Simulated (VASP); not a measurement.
OSZICAR of a VASP run on Rh (fcc):

OSZICAR:
```
       N       E                     dE             d eps       ncg     rms          rms(c)
DAV:   1     0.938632520283E+02    0.93863E+02   -0.81396E+03  2675   0.121E+03
DAV:   2    -0.802991915035E+01   -0.10189E+03   -0.97421E+02  2751   0.345E+02
DAV:   3    -0.924505645539E+01   -0.12151E+01   -0.12102E+01  3042   0.431E+01
DAV:   4    -0.925205710393E+01   -0.70006E-02   -0.70000E-02  2901   0.340E+00
DAV:   5    -0.925216464265E+01   -0.10754E-03   -0.10754E-03  3030   0.388E-01    0.117E+01
DAV:   6    -0.871288601054E+01    0.53928E+00   -0.12103E+00  2742   0.164E+01    0.404E+00
DAV:   7    -0.868825551934E+01    0.24630E-01   -0.24187E-02  3030   0.193E+00    0.186E+00
DAV:   8    -0.868262595564E+01    0.56296E-02   -0.46028E-03  2808   0.113E+00    0.198E-01
DAV:   9    -0.868249395010E+01    0.13201E-03   -0.11270E-04  3102   0.172E-01    0.511E-02
DAV:  10    -0.868249963405E+01   -0.56840E-05   -0.29998E-06  2925   0.256E-02    0.365E-03
DAV:  11    -0.868249964896E+01   -0.14907E-07   -0.19125E-07  3000   0.621E-03    0.814E-04
DAV:  12    -0.868249964791E+01    0.10496E-08   -0.78112E-09  1833   0.150E-03
   1 F= -.86824996E+01 E0= -.86824488E+01  d E =-.868250E+01
```

Task: Which electronic solver shows in the log?

Result: It is blocked Davidson (ALGO = Normal, or the opening steps of other solvers). The INCAR had ALGO = Normal.

Task: Can the final energy be trusted as converged?

Result: The run converged. It stopped with EDIFF = 1E-8, NELM = 100, NSW = 30 and EDIFFG = -0.001 after 1 ionic step (LDA (Ceperley-Alder, Perdew-Zunger), plane waves, VASP's LDA PAW potentials (set 64)).

The compound is Rh in the fcc structure. It was relaxed first. The start is the result of an earlier pass.
